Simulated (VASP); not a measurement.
The cell holds one TlBr (CsCl type) (110) slab, with vacuum along c, ions free to move until forces fall under 0.03 eV/Å, no reconstruction beyond this cell, dipole correction on. Ionisation potential and electron affinity count from the cell's own band edges, surface states included.

Consider the following.

```yaml
crystal:
  lattice:
    - [5.72568, 0.00000, 0.00000]
    - [0.00000, 4.04867, 0.00000]
    - [0.00000, 0.00000, 26.67190]
  atoms:
    - { symbol: Tl, position: [0.25000, 0.00000, 0.34240] }
    - { symbol: Tl, position: [0.75000, 0.00000, 0.44243] }
    - { symbol: Tl, position: [0.25000, 0.00000, 0.55757] }
    - { symbol: Tl, position: [0.75000, 0.00000, 0.65760] }
    - { symbol: Br, position: [0.75000, 0.50000, 0.34146] }
    - { symbol: Br, position: [0.25000, 0.50000, 0.44216] }
    - { symbol: Br, position: [0.75000, 0.50000, 0.55784] }
    - { symbol: Br, position: [0.25000, 0.50000, 0.65854] }
```

Calculation: PBE GGA, VASP's PBE PAW potentials (set 64) (plane waves; VASP 6.6.1). Settings: 400 eV cut-off, 4×5×1 Γ-centred mesh, Gaussian smearing of 0.050 eV, potentials Tl_d Br.

Slab and bulk use different k-meshes, so the surface energy is good to a few per cent at best.

**Question.** Predict its surface energy, ionisation potential, electron affinity.

**Answer.** 
The surface energy is 0.10 J/m^2, the ionisation potential is 5.68 eV and the electron affinity is 3.26 eV.

The cell is a thin slab with vacuum, built from TlBr (CsCl type): (110) face.
